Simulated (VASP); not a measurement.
OSZICAR of a VASP run on SbSi62:

File OSZICAR:
```
...
RMM:   2    -0.331176021742E+03   -0.26843E-02   -0.33261E-02   640   0.358E-01    0.126E-01
RMM:   3    -0.331176789001E+03   -0.76726E-03   -0.76804E-03   677   0.166E-01    0.733E-02
RMM:   4    -0.331176821608E+03   -0.32607E-04   -0.90625E-04   654   0.703E-02    0.424E-02
RMM:   5    -0.331176841051E+03   -0.19444E-04   -0.25986E-04   661   0.339E-02    0.170E-02
RMM:   6    -0.331176843951E+03   -0.29000E-05   -0.53731E-05   499   0.160E-02
  10 F= -.33117684E+03 E0= -.33117588E+03  d E =-.117451E-01  mag=     1.0000
       N       E                     dE             d eps       ncg     rms          rms(c)
DAV:   1    -0.331177450465E+03   -0.60941E-03   -0.92070E-02   704   0.557E-01    0.109E-01
RMM:   2    -0.331177835301E+03   -0.38484E-03   -0.47511E-03   640   0.136E-01    0.475E-02
RMM:   3    -0.331177939473E+03   -0.10417E-03   -0.10526E-03   673   0.633E-02    0.280E-02
RMM:   4    -0.331177948225E+03   -0.87511E-05   -0.16203E-04   644   0.278E-02    0.161E-02
RMM:   5    -0.331177950841E+03   -0.26161E-05   -0.38324E-05   437   0.131E-02
  11 F= -.33117795E+03 E0= -.33117696E+03  d E =-.128519E-01  mag=     1.0000
       N       E                     dE             d eps       ncg     rms          rms(c)
DAV:   1    -0.331182247574E+03   -0.42993E-02   -0.38068E-01   656   0.115E+00    0.250E-01
RMM:   2    -0.331183936536E+03   -0.16890E-02   -0.21208E-02   640   0.291E-01    0.103E-01
RMM:   3    -0.331184361610E+03   -0.42507E-03   -0.47178E-03   668   0.135E-01    0.554E-02
RMM:   4    -0.331184394751E+03   -0.33140E-04   -0.64430E-04   659   0.587E-02    0.314E-02
RMM:   5    -0.331184405824E+03   -0.11073E-04   -0.16566E-04   647   0.279E-02    0.128E-02
RMM:   6    -0.331184408965E+03   -0.31410E-05   -0.37229E-05   447   0.130E-02
  12 F= -.33118441E+03 E0= -.33118356E+03  d E =-.645812E-02  mag=     1.0000
       N       E                     dE             d eps       ncg     rms          rms(c)
DAV:   1    -0.331184538965E+03   -0.13314E-03   -0.15559E-02   704   0.232E-01    0.512E-02
RMM:   2    -0.331184610666E+03   -0.71702E-04   -0.89057E-04   640   0.600E-02    0.212E-02
RMM:   3    -0.331184627961E+03   -0.17295E-04   -0.19657E-04   668   0.280E-02    0.117E-02
RMM:   4    -0.331184629484E+03   -0.15232E-05   -0.29220E-05   411   0.123E-02
  13 F= -.33118463E+03 E0= -.33118381E+03  d E =-.667864E-02  mag=     1.0000
       N       E                     dE             d eps       ncg     rms          rms(c)
DAV:   1    -0.331187384642E+03   -0.27567E-02   -0.16011E-01   656   0.755E-01    0.160E-01
RMM:   2    -0.331188077938E+03   -0.69330E-03   -0.81784E-03   640   0.184E-01    0.690E-02
RMM:   3    -0.331188241001E+03   -0.16306E-03   -0.17654E-03   671   0.851E-02    0.374E-02
RMM:   4    -0.331188256871E+03   -0.15870E-04   -0.26721E-04   662   0.378E-02    0.241E-02
RMM:   5    -0.331188260852E+03   -0.39813E-05   -0.59428E-05   521   0.175E-02
  14 F= -.33118826E+03 E0= -.33118735E+03  d E =-.363137E-02  mag=     1.0000
       N       E                     dE             d eps       ncg     rms          rms(c)
DAV:   1    -0.331188632002E+03   -0.37513E-03   -0.30061E-02   672   0.327E-01    0.687E-02
RMM:   2    -0.331188765955E+03   -0.13395E-03   -0.15643E-03   640   0.805E-02    0.300E-02
RMM:   3    -0.331188798365E+03   -0.32409E-04   -0.34247E-04   673   0.377E-02    0.168E-02
RMM:   4    -0.331188801775E+03   -0.34108E-05   -0.55294E-05   489   0.171E-02
  15 F= -.33118880E+03 E0= -.33118785E+03  d E =-.417229E-02  mag=     1.0000
       N       E                     dE             d eps       ncg     rms          rms(c)
DAV:   1    -0.331190695451E+03   -0.18971E-02   -0.12120E-01   656   0.662E-01    0.139E-01
RMM:   2    -0.331191207350E+03   -0.51190E-03   -0.56631E-03   640   0.165E-01    0.634E-02
RMM:   3    -0.331191311104E+03   -0.10375E-03   -0.12129E-03   661   0.767E-02    0.350E-02
RMM:   4    -0.331191329330E+03   -0.18227E-04   -0.22593E-04   671   0.354E-02    0.245E-02
RMM:   5    -0.331191332505E+03   -0.31745E-05   -0.41085E-05   472   0.153E-02
  16 F= -.33119133E+03 E0= -.33119044E+03  d E =-.253073E-02  mag=     1.0000
       N       E                     dE             d eps       ncg     rms          rms(c)
DAV:   1    -0.331191530301E+03   -0.20097E-03   -0.33580E-02   672   0.348E-01    0.730E-02
RMM:   2    -0.331191675453E+03   -0.14515E-03   -0.15873E-03   640   0.873E-02    0.334E-02
RMM:   3    -0.331191706344E+03   -0.30892E-04   -0.34683E-04   663   0.409E-02    0.188E-02
RMM:   4    -0.331191711438E+03   -0.50937E-05   -0.62602E-05   536   0.190E-02
  17 F= -.33119171E+03 E0= -.33119085E+03  d E =-.290966E-02  mag=     1.0000
       N       E                     dE             d eps       ncg     rms          rms(c)
DAV:   1    -0.331193131189E+03   -0.14248E-02   -0.94907E-02   656   0.566E-01    0.111E-01
RMM:   2    -0.331193501122E+03   -0.36993E-03   -0.39629E-03   640   0.141E-01    0.542E-02
RMM:   3    -0.331193570581E+03   -0.69459E-04   -0.84597E-04   658   0.651E-02    0.318E-02
RMM:   4    -0.331193585798E+03   -0.15217E-04   -0.16580E-04   666   0.302E-02    0.222E-02
RMM:   5    -0.331193588364E+03   -0.25653E-05   -0.30115E-05   432   0.129E-02
  18 F= -.33119359E+03 E0= -.33119277E+03  d E =-.187693E-02  mag=     1.0000
       N       E                     dE             d eps       ncg     rms          rms(c)
DAV:   1    -0.331194126453E+03   -0.54065E-03   -0.86898E-02   672   0.542E-01    0.106E-01
RMM:   2    -0.331194468995E+03   -0.34254E-03   -0.36496E-03   640   0.135E-01    0.513E-02
RMM:   3    -0.331194534012E+03   -0.65016E-04   -0.78122E-04   659   0.627E-02    0.300E-02
RMM:   4    -0.331194547805E+03   -0.13794E-04   -0.15191E-04   660   0.292E-02    0.207E-02
RMM:   5    -0.331194550410E+03   -0.26049E-05   -0.28639E-05   426   0.127E-02
  19 F= -.33119455E+03 E0= -.33119377E+03  d E =-.283897E-02  mag=     1.0000
       N       E                     dE             d eps       ncg     rms          rms(c)
DAV:   1    -0.331194562222E+03   -0.14417E-04   -0.19478E-02   672   0.257E-01    0.501E-02
RMM:   2    -0.331194640933E+03   -0.78712E-04   -0.82743E-04   640   0.643E-02    0.245E-02
RMM:   3    -0.331194656728E+03   -0.15795E-04   -0.18060E-04   659   0.300E-02    0.146E-02
RMM:   4    -0.331194659951E+03   -0.32225E-05   -0.34000E-05   446   0.141E-02
  20 F= -.33119466E+03 E0= -.33119390E+03  d E =-.294851E-02  mag=     1.0000
       N       E                     dE             d eps       ncg     rms          rms(c)
DAV:   1    -0.331195723744E+03   -0.10670E-02   -0.11997E-01   656   0.627E-01    0.120E-01
RMM:   2    -0.331196198295E+03   -0.47455E-03   -0.52159E-03   640   0.156E-01    0.580E-02
RMM:   3    -0.331196291390E+03   -0.93095E-04   -0.10906E-03   659   0.718E-02    0.350E-02
RMM:   4    -0.331196310283E+03   -0.18893E-04   -0.20716E-04   663   0.330E-02    0.251E-02
RMM:   5    -0.331196312702E+03   -0.24190E-05   -0.39579E-05   470   0.144E-02
  21 F= -.33119631E+03 E0= -.33119554E+03  d E =-.165275E-02  mag=     1.0000
       N       E                     dE             d eps       ncg     rms          rms(c)
DAV:   1    -0.331196500524E+03   -0.19024E-03   -0.32497E-02   672   0.326E-01    0.624E-02
RMM:   2    -0.331196632401E+03   -0.13188E-03   -0.14310E-03   640   0.821E-02    0.303E-02
RMM:   3    -0.331196659946E+03   -0.27545E-04   -0.30710E-04   660   0.380E-02    0.185E-02
RMM:   4    -0.331196665439E+03   -0.54932E-05   -0.57749E-05   519   0.176E-02
  22 F= -.33119667E+03 E0= -.33119589E+03  d E =-.200549E-02  mag=     1.0000
       N       E                     dE             d eps       ncg     rms          rms(c)
DAV:   1    -0.331196682279E+03   -0.22333E-04   -0.67573E-03   720   0.149E-01    0.288E-02
RMM:   2    -0.331196709637E+03   -0.27358E-04   -0.29640E-04   640   0.376E-02    0.151E-02
RMM:   3    -0.331196715866E+03   -0.62289E-05   -0.66816E-05   517   0.175E-02    0.101E-02
RMM:   4    -0.331196717056E+03   -0.11904E-05   -0.11188E-05   394   0.767E-03
  23 F= -.33119672E+03 E0= -.33119594E+03  d E =-.205711E-02  mag=     1.0000
       N       E                     dE             d eps       ncg     rms          rms(c)
DAV:   1    -0.331197429721E+03   -0.71385E-03   -0.33190E-02   672   0.337E-01    0.833E-02
RMM:   2    -0.331197575447E+03   -0.14573E-03   -0.17416E-03   640   0.928E-02    0.326E-02
RMM:   3    -0.331197596933E+03   -0.21486E-04   -0.31622E-04   650   0.427E-02    0.172E-02
RMM:   4    -0.331197601000E+03   -0.40675E-05   -0.57668E-05   565   0.193E-02
  24 F= -.33119760E+03 E0= -.33119681E+03  d E =-.883944E-03  mag=     1.0000
       N       E                     dE             d eps       ncg     rms          rms(c)
DAV:   1    -0.331197662459E+03   -0.65526E-04   -0.58442E-03   720   0.141E-01    0.343E-02
RMM:   2    -0.331197688393E+03   -0.25935E-04   -0.30686E-04   640   0.394E-02    0.145E-02
RMM:   3    -0.331197692843E+03   -0.44492E-05   -0.59267E-05   538   0.183E-02    0.893E-03
RMM:   4    -0.331197693722E+03   -0.87950E-06   -0.99507E-06   387   0.800E-03
  25 F= -.33119769E+03 E0= -.33119690E+03  d E =-.976666E-03  mag=     1.0000
       N       E                     dE             d eps       ncg     rms          rms(c)
DAV:   1    -0.331198187873E+03   -0.49503E-03   -0.26648E-02   672   0.303E-01    0.625E-02
RMM:   2    -0.331198281819E+03   -0.93946E-04   -0.10896E-03   640   0.742E-02    0.279E-02
RMM:   3    -0.331198298393E+03   -0.16574E-04   -0.20903E-04   650   0.345E-02    0.157E-02
RMM:   4    -0.331198302115E+03   -0.37217E-05   -0.39133E-05   470   0.158E-02
  26 F= -.33119830E+03 E0= -.33119747E+03  d E =-.608393E-03  mag=     1.0000
```

Problem. Which electronic solver shows in the log?

Solution. Each ionic step opens with blocked Davidson (DAV) and then goes on with RMM-DIIS (RMM). The INCAR had ALGO = Fast.

Problem. How was spin treated?

Solution. Collinear spin (ISPIN = 2): the summary line carries one mag value, 1.00 μB in the cell.

Problem. Can the final energy be trusted as converged?

Solution. Self-consistency was reached. It stopped with EDIFF = 1E-5, NELM = 100, NSW = 70 and EDIFFG = -0.03 after 26 ionic steps (PBE GGA, plane waves, VASP's PBE PAW potentials (set 64)). The supercell is sampled at Γ alone, which is coarse: total energies, pressure and levels can be off, energies of defects by several tenths of an eV.

The cell is a supercell with a defect, built from Si (diamond): Sb_Si-vac_Si. The total moment is imposed (NUPDOWN = 1). With 253 electrons, an odd number, this is the lowest spin possible; higher spins were not tried in this run.
